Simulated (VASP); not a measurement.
# MoSeS in VASP: single point with PBEsol+D4

Aim: the single point of MoSeS with PBEsol+D4.

All numbers are computed with VASP 6.6.1; they aren't measurements. Logs are shortened: lines on timing, memory, paths and dates and some standing lists are left out, and cuts for length are marked.

### Step 1. Starting point

The cell holds a slab with vacuum, 3 atoms: a = 3.236 Å, b = 3.236 Å, c = 24.520 Å, α = 90.00°, β = 90.00°, γ = 120.00°.

The cell was built by a generator and needn't be a form met in nature.

### Step 2. Single point, PBEsol+D4

Contents of INCAR:

```
PREC     = Accurate       # precision mode
ENCUT    = 520            # plane-wave cutoff, eV
EDIFF    = 1E-7           # SCF threshold, eV
ISMEAR   = 0              # smearing method
SIGMA    = 0.04           # smearing width, eV
LREAL    = F              # projectors in reciprocal space
LASPH    = T              # aspherical terms in the spheres
NELM     = 100            # most SCF steps
ALGO     = Normal         # electronic algorithm
ISIF     = 2              # what is computed and relaxed
LWAVE    = F              # write WAVECAR
LCHARG   = T              # write CHGCAR
LDIPOL   = T            
IDIPOL   = 3            
DIPOL    = 0.5 0.5 0.619
GGA      = PS             # functional
IVDW     = 13             # dispersion correction
LELF     = T              # ELF
LVHAR    = T            
LVACPOTAV= T            
NBANDS   = 20             # bands
```

Contents of KPOINTS:

```
regular mesh
0
Gamma
  12 12 1
```

Contents of POSCAR:

```
MoSeS
1.0
    3.2356011325      0.0000000000      0.0000000000
   -1.6178005663      2.8021127773      0.0000000000
    0.0000000000      0.0000000000     24.5200000000
S Mo Se
1 1 1
Direct
    0.3333333333      0.6666666667      0.5553040882
    0.0000000000      0.0000000000      0.6166647687
    0.3333333333      0.6666666667      0.6853478731
```

Potentials or basis: VASP PAW PBE potentials, release 64 (S, Mo_sv, Se).

Command:

```
cat potpaw_PBE.64/S/POTCAR potpaw_PBE.64/Mo_sv/POTCAR potpaw_PBE.64/Se/POTCAR > POTCAR
mpirun -np 1 vasp_std > vasp.out
```

OUTCAR:

```text
PREC = Accurate
   ENCUT = 520
   EDIFF = 1E-7
   ISMEAR = 0
   LREAL = F
   LASPH = T
   NELM = 100
   ISIF = 2
   GGA = PS
   IVDW = 13

 ion  position               nearest neighbor table
   1  0.333  0.667  0.555-   2 2.40   2 2.40   2 2.40
   2  0.000  0.000  0.617-   1 2.40   1 2.40   1 2.40   3 2.52   3 2.52   3 2.52
   3  0.333  0.667  0.685-   2 2.52   2 2.52   2 2.52

  LATTYP: Found a hexagonal cell.
 ALAT       =     3.2356011325
 C/A-ratio  =     7.5781899548

  Lattice vectors:

 A1 = (   3.2356011325,   0.0000000000,   0.0000000000)
 A2 = (  -1.6178005663,   2.8021127773,   0.0000000000)
 A3 = (   0.0000000000,   0.0000000000,  24.5200000000)

Analysis of symmetry for initial positions (statically):
=====================================================================
 Subroutine PRICEL returns:
 Original cell was already a primitive cell.

 Routine SETGRP: Setting up the symmetry group for a
 hexagonal supercell.

 Subroutine GETGRP returns: Found  6 space group operations
 (whereof  6 operations were pure point group operations)
 out of a pool of 24 trial point group operations.

The static configuration has the point symmetry C_3v.

Analysis of symmetry for dynamics (positions and initial velocities):
=====================================================================
 Subroutine PRICEL returns:
 Original cell was already a primitive cell.

 Routine SETGRP: Setting up the symmetry group for a
 hexagonal supercell.

 Subroutine GETGRP returns: Found  6 space group operations
 (whereof  6 operations were pure point group operations)
 out of a pool of 24 trial point group operations.

The dynamic configuration has the point symmetry C_3v.

 Subroutine INISYM returns: Found  6 space group operations
 (whereof  6 operations are pure point group operations),
 and found     1 'primitive' translations

----------------------------------------------------------------------------------------

                                     Primitive cell

  volume of cell :     222.3111

  direct lattice vectors                    reciprocal lattice vectors
     3.235601132  0.000000000  0.000000000     0.309061581  0.178436787  0.000000000
    -1.617800566  2.802112777  0.000000000     0.000000000  0.356873573  0.000000000
     0.000000000  0.000000000 24.520000000     0.000000000  0.000000000  0.040783034

  length of vectors
     3.235601132  3.235601133 24.520000000     0.356873573  0.356873573  0.040783034

  position of ions in fractional coordinates (direct lattice)
     0.333333333  0.666666667  0.555304088
     0.000000000  0.000000000  0.616664769
     0.333333333  0.666666667  0.685347873

  ion indices of the primitive-cell ions
   primitive index   ion index
                 1           1
                 2           2
                 3           3

----------------------------------------------------------------------------------------

 KPOINTS: regular mesh

Automatic generation of k-mesh.
 Grid dimensions read from file:
 generate k-points for:   12   12    1

 Generating k-lattice:

  Cartesian coordinates                     Fractional coordinates (reciprocal lattice)
     0.025755132  0.014869732  0.000000000     0.083333333 -0.000000000  0.000000000
     0.000000000  0.029739464  0.000000000     0.000000000  0.083333333  0.000000000
     0.000000000  0.000000000  0.040783034     0.000000000  0.000000000  1.000000000

  Length of vectors
     0.029739464  0.029739464  0.040783034

  Shift w.r.t. Gamma in fractional coordinates (k-lattice)
     0.000000000  0.000000000  0.000000000

 Subroutine IBZKPT returns following result:
 ===========================================

 Found     19 irreducible k-points:

 Following reciprocal coordinates:
            Coordinates               Weight
  0.000000  0.000000  0.000000      1.000000
  0.083333 -0.000000  0.000000      6.000000
  0.166667 -0.000000  0.000000      6.000000
  0.250000 -0.000000  0.000000      6.000000
  0.333333  0.000000  0.000000      6.000000
  0.416667 -0.000000  0.000000      6.000000
[... 11 lines left out ...]
  0.333333  0.250000  0.000000     12.000000
  0.333333  0.333333  0.000000      2.000000
   k-points           NKPTS =     19   k-points in BZ     NKDIM =     19   number of bands    NBANDS=     20
   number of dos      NEDOS =    301   number of ions     NIONS =      3
   total plane-waves  NPLWV = 110592
   dimension x,y,z NGX =    24 NGY =   24 NGZ =  192
   dimension x,y,z NGXF=    48 NGYF=   48 NGZF=  384
   ions per type =               1   1   1
   NGX,Y,Z   is equivalent  to a cutoff of  12.33, 12.33, 13.02 a.u.
   NGXF,Y,Z  is equivalent  to a cutoff of  24.66, 24.66, 26.04 a.u.
 SYSTEM =  unknown system
   PREC   = accura    normal or accurate (medium, high low for compatibility)
   ISTART =      0    job   : 0-new  1-cont  2-samecut
   ICHARG =      2    charge: 1-file 2-atom 10-const
   ISPIN  =      1    spin polarized calculation?
   LNONCOLLINEAR =      F non collinear calculations
   LSORBIT =      F    spin-orbit coupling
   LASPH  =      T    aspherical Exc in radial PAW
   ENCUT  =  520.0 eV  38.22 Ry    6.18 a.u.   6.02  6.02 45.59*2*pi/ulx,y,z
   NELM   =    100;   NELMIN=  2; NELMDL= -5     # of ELM steps
   EDIFF  = 0.1E-06   stopping-criterion for ELM
   LREAL  =      F    real-space projection
   EDIFFG = 0.1E-05   stopping-criterion for IOM
   NSW    =      0    number of steps for IOM
   IBRION =     -1    ionic relax: 0-MD 1-quasi-New 2-CG
   NFREE  =      0    steps in history (QN), initial steepest desc. (CG)
   ISIF   =      2    stress and relaxation
   ISYM   =      2    0-nonsym 1-usesym 2-fastsym
   POTIM  = 0.5000    time-step for ionic-motion
   TEBEG  =    0.0;   TEEND  =   0.0 temperature during run
   PSTRESS=    0.0 pullay stress
   NELECT =      26.0000    total number of electrons
   NUPDOWN=      -1.0000    fix difference up-down
   EMIN   =  10.00;   EMAX   =-10.00  energy-range for DOS
   EFERMI =   0.00;   METHOD = LEGACY
   ISMEAR =     0;   SIGMA  =   0.04  broadening in eV -4-tet -1-fermi 0-gaus
   EFERMI_NEDOS =   21; number of points for ismear=-14 and -15
   IALGO  =     38    algorithm
   IMIX   =      4    mixing-type and parameters
     AMIX     =   0.40;   BMIX     =  1.00
     AMIX_MAG =   1.60;   BMIX_MAG =  1.00
  volume/ion in A,a.u.               =      74.10       500.08
  Fermi-wavevector in a.u.,A,eV,Ry     =   0.800594  1.512903  8.720662  0.640951
  Thomas-Fermi vector in A             =   1.907919
   LORBIT       =      0    0 simple, 1 ext, 2 COOP (PROOUT), +10 PAW based schemes
   GGA     = PS    functional components
   LHFCALC =     F    Hartree Fock is set to
   AEXX    =    0.0000 exact exchange contribution
   IVDW    =    13    specifies the selected vdW correction
   LEPSILON=     F    determine dielectric tensor
   LRPA    =     F    only Hartree local field effects (RPA)
 non-spin polarized calculation
 Gauss-broadening in eV      SIGMA  =   0.04
  energy-cutoff  :      520.00
  volume of cell :      222.31
 maximum number of plane-waves:      6043
   NGX = 13   NGY = 13   NGZ = 91

 dipolmoment           0.000000      0.000000      0.000017 electrons x Angstroem

 number of electron      26.0000001 magnetization

 dipolmoment           0.000000      0.000000     -0.035181 electrons x Angstroem

 Free energy of the ion-electron system (eV)
  ---------------------------------------------------
  ext. energy  EPLUGINS =         0.00000000
  ---------------------------------------------------
  free energy    TOTEN  =       -22.47355263 eV

  energy without entropy =      -22.47355263  energy(sigma->0) =      -22.47355263

 E-fermi :  -2.2434     XC(G=0):  -3.1910

 val. band max:       -2.5717428128   @ k =   0.0000   0.0000   0.0000
 cond. band min:      -1.0710254514   @ k =   0.3333   0.3333   0.0000
 fundamental gap:      1.5007173614
 Fermi energy:        -2.2434096661

 k-point     1 :       0.0000    0.0000    0.0000
  band No.  band energies     occupation
      1     -63.3209      2.00000
      2     -37.5161      2.00000
      3     -37.3137      2.00000
      4     -37.3137      2.00000
      5     -16.9180      2.00000
      6     -15.5327      2.00000
[... 12 lines left out ...]
     19       3.0342      0.00000
     20       3.1167      0.00000

 k-point     2 :       0.0833   -0.0000    0.0000
  band No.  band energies     occupation
      1     -63.3189      2.00000
      2     -37.5116      2.00000
      3     -37.3359      2.00000
      4     -37.3187      2.00000
      5     -16.8176      2.00000
      6     -15.4852      2.00000
[... 12 lines left out ...]
     19       3.2238      0.00000
     20       3.2677      0.00000

 k-point     3 :       0.1667   -0.0000    0.0000
  band No.  band energies     occupation
      1     -63.3132      2.00000
      2     -37.4994      2.00000
      3     -37.3959      2.00000
      4     -37.3325      2.00000
      5     -16.5308      2.00000
      6     -15.3505      2.00000
[... 12 lines left out ...]
     19       3.6180      0.00000
     20       3.6845      0.00000

 k-point     4 :       0.2500   -0.0000    0.0000
  band No.  band energies     occupation
      1     -63.3055      2.00000
      2     -37.4829      2.00000
      3     -37.4768      2.00000
      4     -37.3511      2.00000
      5     -16.1026      2.00000
      6     -15.1526      2.00000
[... 314 lines left out ...]
 k-point    18 :       0.3333    0.2500    0.0000
  band No.  band energies     occupation
      1     -63.2872      2.00000
      2     -37.5811      2.00000
      3     -37.4812      2.00000
      4     -37.4430      2.00000
      5     -14.8561      2.00000
      6     -14.5620      2.00000
[... 12 lines left out ...]
     19       5.2820      0.00000
     20       6.4368      0.00000

 k-point    19 :       0.3333    0.3333    0.0000
  band No.  band energies     occupation
      1     -63.2861      2.00000
      2     -37.5579      2.00000
      3     -37.5179      2.00000
      4     -37.4408      2.00000
      5     -14.7775      2.00000
      6     -14.5173      2.00000
[... 12 lines left out ...]
     19       4.5867      0.00000
     20       6.8193      0.00000

------------------------ aborting loop because EDIFF is reached ----------------------------------------

  DFT-D4 for vdW energy calculation

  Edisp (eV):   -0.52640

  FORCE on cell =-STRESS in cart. coord.  units (eV):
  Direction    XX          YY          ZZ          XY          YZ          ZX
  --------------------------------------------------------------------------------------
  -------------------------------------------------------------------------------------
  Total      -1.25261    -1.25261     0.20875     0.00000     0.00000     0.00000
  in kB      -9.02744    -9.02744     1.50448     0.00000     0.00000     0.00000
  external pressure =       -5.52 kB  Pullay stress =        0.00 kB

 VOLUME and BASIS-vectors are now :
 -----------------------------------------------------------------------------
  energy-cutoff  :      520.00
  volume of cell :      222.31
      direct lattice vectors                 reciprocal lattice vectors
     3.235601132  0.000000000  0.000000000     0.309061581  0.178436787  0.000000000
    -1.617800566  2.802112777  0.000000000     0.000000000  0.356873573  0.000000000
     0.000000000  0.000000000 24.520000000     0.000000000  0.000000000  0.040783034

 POSITION                                       TOTAL-FORCE (eV/Angst)
 -----------------------------------------------------------------------------------
     -0.00000      1.86808     13.61606         0.000000      0.000000     -0.105066
      0.00000      0.00000     15.12062        -0.000000      0.000000      0.069971
     -0.00000      1.86808     16.80473         0.000000     -0.000000      0.035095
 -----------------------------------------------------------------------------------
    total drift:                                0.000000      0.000000      0.000107

  FREE ENERGIE OF THE ION-ELECTRON SYSTEM (eV)
  ---------------------------------------------------
  free  energy   TOTEN  =       -22.9999530373 eV

  energy  without entropy=      -22.9999530373  energy(sigma->0) =      -22.99995304

 vacuum level on the upper side and lower side of the slab         2.726         3.428
```

Run time: 63 s. Hardware: 1 thread of Intel Xeon 6975P-C (Granite Rapids), shared host; peak memory 0.36 GiB.

Results:

| Property | Result |
| --- | --- |
| Free energy | -23.0000 eV |
| Largest force | 0.105 eV/Å |
| Band gap on the k mesh | 1.50 eV, indirect (least direct gap 1.58 eV) |
| Dispersion energy per atom | -0.175 eV |
| Ionisation potential of the upper face | 5.30 eV |

Forces in eV/Å, atoms in the order of the input:
```
S    0.000  0.000 -0.105
Mo   0.000  0.000  0.070
Se   0.000  0.000  0.035
```

Levels at points of the mesh, in eV from the valence-band top:
```csv
k point,band 11,band 12,band 13,band 14,band 15,band 16
"(0.00, 0.00, 0.00)",-1.31,-1.31,0.00,2.83,2.83,3.20
"(0.50, 0.00, 0.00)",-1.89,-0.83,-0.68,2.06,2.50,3.71
```

Caveat: the PAW data sets were made with another functional, which shifts forces and pressure a little.
